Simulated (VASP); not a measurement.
These are PBE GGA, VASP's PBE PAW potentials (set 64) (plane waves; VASP) values and carry that method's errors.

The input files of a VASP run:

### KPOINTS
```
Automatic mesh
0
Gamma
14 14 14
0 0 0
```

**POSCAR**
```
Au
1
    0.0000000000     2.0861290000     1.9915760000
    2.0550140000     0.0000000000     1.9915760000
    2.0550140000     2.0861290000     0.0000000000
Au
1
Direct
  0.0000000000   0.0000000000   0.0000000000
```

### INCAR
```
! general
SYSTEM  = Au
PREC    = Accurate
ENCUT   = 400
LREAL   = F
LASPH   = T

! electronic loop
EDIFF   = 1E-6
NELM    = 100
ALGO    = Normal
LMAXMIX = 6

! smearing
ISMEAR  = 1
SIGMA   = 0.1

! functional
GGA     = PE

! ions
ISIF    = 2

! output
LWAVE   = F
LCHARG  = F
```

POTCAR, in this order: Au (PBE.64 set). Program: vasp_std.

The run wrote:

### OSZICAR
```
       N       E                     dE             d eps       ncg     rms          rms(c)
DAV:   1     0.310933858643E+02    0.31093E+02   -0.50362E+03  9352   0.866E+02
DAV:   2    -0.323701332416E+01   -0.34330E+02   -0.32118E+02  7930   0.170E+02
DAV:   3    -0.346178266423E+01   -0.22477E+00   -0.22462E+00  9121   0.144E+01
DAV:   4    -0.346233820682E+01   -0.55554E-03   -0.55553E-03  8475   0.745E-01
DAV:   5    -0.346234176340E+01   -0.35566E-05   -0.35563E-05  8698   0.574E-02    0.935E+00
DAV:   6    -0.321730462970E+01    0.24504E+00   -0.77983E-01  7854   0.868E+00    0.593E+00
DAV:   7    -0.319780960511E+01    0.19495E-01   -0.80975E-02  8309   0.277E+00    0.275E+00
DAV:   8    -0.319558874819E+01    0.22209E-02   -0.20713E-03  8127   0.464E-01    0.246E-01
DAV:   9    -0.319557835073E+01    0.10397E-04   -0.89113E-06  8447   0.334E-02    0.210E-02
DAV:  10    -0.319558402212E+01   -0.56714E-05   -0.24946E-06  8531   0.198E-02    0.261E-03
DAV:  11    -0.319558405494E+01   -0.32822E-07   -0.39993E-08  4068   0.195E-03
   1 F= -.31955841E+01 E0= -.31956369E+01  d E =0.158403E-03
```

### OUTCAR
```
------------------------ aborting loop because EDIFF is reached ----------------------------------------
  FORCE on cell =-STRESS in cart. coord.  units (eV):
  Direction    XX          YY          ZZ          XY          YZ          ZX
  --------------------------------------------------------------------------------------
  Total        0.8448061      0.7970190      0.9241432      0.0000000      0.0000000     -0.0000000
  in kB       79.2656086     74.7818894     86.7095722      0.0000000      0.0000000     -0.0000000
  external PRESSURE =      80.2523567 kB  Pullay stress =       0.0000000 kB
  volume of cell :       17.08
      direct lattice vectors                 reciprocal lattice vectors
     0.000000000  2.086129000  1.991576000    -0.243307345  0.239678371  0.251057454
     2.055014000  0.000000000  1.991576000     0.243307345 -0.239678371  0.251057454
     2.055014000  2.086129000  0.000000000     0.243307345  0.239678371 -0.251057454
 POSITION                                       TOTAL-FORCE (eV/Angst)
 -----------------------------------------------------------------------------------
      0.00000      0.00000      0.00000         0.000000      0.000000      0.000000
 -----------------------------------------------------------------------------------
    total drift:                               -0.000000     -0.000000     -0.000000
  FREE ENERGIE OF THE ION-ELECTRON SYSTEM (eV)
  ---------------------------------------------------
  free  energy   TOTEN  =        -3.1955840549 eV

  energy  without entropy=       -3.1957424577  energy(sigma->0) =       -3.19563686
```
(Selected blocks of OUTCAR.)

### OUTCAR
```
 val. band max:        9.3811037686   @ k =   0.5000   0.2857   0.1429

 cond. band min:       9.4532431484   @ k =   0.5000   0.1429   0.3571


 Fermi energy:         9.3963971710

 k-point     1 :       0.0000    0.0000    0.0000
  band No.  band energies     occupation
      1      -0.3936      2.00000
      2       4.5807      2.00000
      3       4.7230      2.00000
      4       4.9852      2.00000
      5       6.0643      2.00000
      6       6.4524      2.00000
      7      23.9917      0.00000
      8      27.6108      0.00000
      9      27.8564      0.00000

 k-point     2 :       0.0714   -0.0000    0.0000
  band No.  band energies     occupation
      1      -0.2161      2.00000
      2       4.5946      2.00000
      3       4.7499      2.00000
      4       5.0070      2.00000
      5       6.0468      2.00000
      6       6.4172      2.00000
      7      24.1956      0.00000
      8      26.8310      0.00000
      9      27.9411      0.00000

 k-point     3 :       0.1429   -0.0000    0.0000
  band No.  band energies     occupation
      1       0.2915      2.00000
      2       4.5431      2.00000
      3       4.8485      2.00000
      4       5.1082      2.00000
      5       6.0471      2.00000
      6       6.3531      2.00000
      7      24.2823      0.00000
      8      25.1150      0.00000
      9      28.5051      0.00000

 k-point     4 :       0.2143   -0.0000    0.0000
  band No.  band energies     occupation
      1       1.0264      2.00000
      2       4.5232      2.00000
      3       4.9023      2.00000
      4       5.2017      2.00000
      5       6.2081      2.00000
      6       6.3876      2.00000
      7      21.9825      0.00000
      8      25.1514      0.00000
      9      29.1487      0.00000

 k-point     5 :       0.2857    0.0000    0.0000
  band No.  band energies     occupation
      1       1.7234      2.00000
      2       4.8233      2.00000
      3       4.8754      2.00000
...
```

Unless said otherwise, spin-orbit coupling is left out, though it shifts the bands of the heavy elements here.

The compound is Au in the fcc structure. The cell was not relaxed at this level; the lattice is strained from cubic to face-centred orthorhombic (Fmmm). It is a metal: the small separation between the printed "val. band max" and "cond. band min" comes from sampling the bands on a finite k-mesh and is not a band gap.
